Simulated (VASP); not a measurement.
OSZICAR of a VASP run on Sn (beta):

File OSZICAR:
```
       N       E                     dE             d eps       ncg     rms          rms(c)
DAV:   1     0.186580966602E+03    0.18658E+03   -0.13145E+04 17226   0.213E+03
DAV:   2     0.831557239130E+01   -0.17827E+03   -0.17620E+03 17198   0.409E+02
DAV:   3    -0.747543302765E+01   -0.15791E+02   -0.15606E+02 19824   0.130E+02
DAV:   4    -0.791958029327E+01   -0.44415E+00   -0.44236E+00 19612   0.240E+01
DAV:   5    -0.793620070089E+01   -0.16620E-01   -0.16617E-01 23108   0.412E+00    0.254E+00
DAV:   6    -0.791696454461E+01    0.19236E-01   -0.32302E-02 22446   0.289E+00    0.143E+00
DAV:   7    -0.791068053847E+01    0.62840E-02   -0.21337E-02 22256   0.230E+00    0.164E-01
DAV:   8    -0.791056180562E+01    0.11873E-03   -0.21630E-03 20028   0.690E-01    0.326E-02
DAV:   9    -0.791056976104E+01   -0.79554E-05   -0.62016E-05 21164   0.853E-02    0.137E-02
DAV:  10    -0.791056745866E+01    0.23024E-05   -0.74316E-06 20676   0.380E-02    0.249E-03
DAV:  11    -0.791056745270E+01    0.59599E-08   -0.36723E-07  9310   0.901E-03
   1 F= -.79105675E+01 E0= -.75140482E+01  d E =-.793039E+00
```

Question: Which electronic solver shows in the log?

Answer: It is blocked Davidson (ALGO = Normal, or the opening steps of other solvers). The INCAR had ALGO = Normal.

Question: Can the final energy be trusted as converged?

Answer: Only as far as the electronic loop goes: it met its threshold. The energy isn't converged in smearing: Fermi–Dirac smearing of 0.5 eV is very broad, and its entropy term is -0.79 eV for the two-atom cell. It stopped with EDIFF = 1E-6, NELM = 100 (PBE GGA, plane waves, VASP's PBE PAW potentials (set 64)).

The crystal is Sn in a slightly distorted beta structure (strained cell, displaced atoms, symmetry lowered to C2/m). The cell was not relaxed at this level. The run is one of a series of settings (ISMEAR = -1, SIGMA = 0.5 against the base run), some of them coarse on purpose.
